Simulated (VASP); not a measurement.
Calculation: PBE GGA, VASP's PBE PAW potentials (set 64) (plane waves; VASP 6.6.1).

The input files of a VASP run:

**INCAR**
```
ALGO=Fast
EDIFF=1E-5
EDIFFG=-0.03
ENCUT=400
GGA=PE
IBRION=2
ISIF=2
ISMEAR=0
ISYM=0
LASPH=T
LCHARG=F
LMAXMIX=4
LREAL=Auto
LWAVE=F
NELECT=574.0
NELM=100
NELMIN=4
NSW=120
PREC=Normal
SIGMA=0.05
SYSTEM=Cd32OTe31
```

File KPOINTS:
```
K-points
0
gamma
 1 1 1
0 0 0
```

### POSCAR
```
Cd32OTe31
1
   13.2498873623     0.0000000000     0.0000000000
    0.0000000000    13.2498873623    -0.0000000000
   -0.0000000000    -0.0000000000    13.2498873623
Cd Te O
32 31 1
Direct
  0.5009684435   0.0026870665   0.0023498190
  0.7498536125   0.2496136498   0.0019675208
  0.7499400562   0.0020373165   0.2495890185
  0.0000766757   0.9999676956   0.9999719356
  0.2525802026   0.2511901794   0.0026460174
  0.4994655213   0.5001628797   0.0018445892
  0.7489788218   0.7470902873   0.0025557675
  0.2525400444   0.0027564444   0.2508923013
  0.5228653705   0.2727654017   0.2733454012
  0.7272387245   0.4769781950   0.2722718848
  0.4993239299   0.0019143321   0.4998562246
  0.7269155502   0.2720074499   0.4774725326
  0.7489689207   0.0024432670   0.7473213221
  0.9972013628   0.4990277943   0.0022902022
  0.2499902257   0.7500334418   0.9999542750
  0.9982580596   0.2498995959   0.2499136624
  0.2515306984   0.5000902095   0.2496341075
  0.4998782426   0.7484776978   0.2497752395
  0.9973375789   0.0025270694   0.4988119021
  0.2516395184   0.2496459894   0.4998185427
  0.5221031080   0.4772038853   0.4783323525
  0.7500772213   0.7478781012   0.4998418509
  0.2500001471   0.0000305233   0.7499657391
  0.4996873302   0.2500028760   0.7484813169
  0.7501210860   0.4996362867   0.7478007085
  0.9968487762   0.7472073601   0.2511057587
  0.9975198045   0.4999049111   0.5001571602
  0.2521363764   0.7474129051   0.4988473931
  0.9968839220   0.2509810923   0.7470480491
  0.2521213488   0.4991527719   0.7474558972
  0.5008934661   0.7474206451   0.7472147022
  0.0000579641   0.7498904885   0.7499261500
  0.6224974249   0.1324934840   0.1324822690
  0.8677674458   0.3767960235   0.1320360509
  0.8675550365   0.1322515807   0.3768537140
  0.1249761323   0.1254390705   0.1253253559
  0.3824948191   0.3727130624   0.1323646411
  0.6268993606   0.6176161032   0.1319971829
  0.8744341608   0.8750613427   0.1252656472
  0.3821843426   0.1321648888   0.3727502863
  0.8676755857   0.6174937735   0.3726438006
  0.6264759235   0.1319655444   0.6177865626
  0.8675093755   0.3724817848   0.6174316425
  0.8744923248   0.1253151387   0.8750318417
  0.1248524460   0.6246411911   0.1252646955
  0.3753727209   0.8750934774   0.1253071186
  0.1248247264   0.3749790888   0.3750218932
  0.3820413239   0.6178416473   0.3769457565
  0.6250292923   0.8750927976   0.3749459914
  0.1249688179   0.1253576530   0.6244547320
  0.3816159879   0.3766833072   0.6180617970
  0.6229125314   0.6178469175   0.6179033002
  0.8744789029   0.8747897185   0.6243938671
  0.3753009600   0.1254647859   0.8750142760
  0.6249286014   0.3749507912   0.8750413713
  0.8743344260   0.6243855889   0.8746161679
  0.1248301930   0.8751621038   0.3747730327
  0.1244823672   0.6242042251   0.6242011361
  0.3752369888   0.8750231827   0.6244275572
  0.1247533135   0.3749523423   0.8749510772
  0.3752893033   0.6245900588   0.8749501403
  0.6248131942   0.8749853215   0.8751264379
  0.1250024118   0.8749768849   0.8749271983
  0.6250954481   0.3754883098   0.3757731146
```

POTCAR, in this order: Cd Te O (PBE.64 set). Program: vasp_gam.

The cell is charged, with a uniform compensating background. The supercell is sampled at Γ alone, which is coarse: total energies, pressure and levels can be off, energies of defects by several tenths of an eV.

Q: What does the run give for the energy per atom (σ→0)?

A: 
```json
{
  "energy per atom (σ→0)": "-2453 meV/atom"
}
```

File OSZICAR:
```
...
RMM:   4    -0.157052002836E+03   -0.10133E-05   -0.62063E-05   594   0.142E-02
   2 F= -.15705200E+03 E0= -.15701344E+03  d E =-.126085E-02
       N       E                     dE             d eps       ncg     rms          rms(c)
DAV:   1    -0.157052637562E+03   -0.63574E-03   -0.26836E-01   712   0.857E-01    0.860E-02
RMM:   2    -0.157052838540E+03   -0.20098E-03   -0.23256E-03   688   0.815E-02    0.278E-02
RMM:   3    -0.157052855367E+03   -0.16827E-04   -0.28107E-04   688   0.304E-02    0.212E-02
RMM:   4    -0.157052856417E+03   -0.10495E-05   -0.41404E-05   486   0.116E-02
   3 F= -.15705286E+03 E0= -.15701429E+03  d E =-.211443E-02
```

The cell is a supercell with a defect, built from CdTe (zinc blende): O_Te, charge +2. The run is not spin-polarised, so no state with unpaired spins was tried.
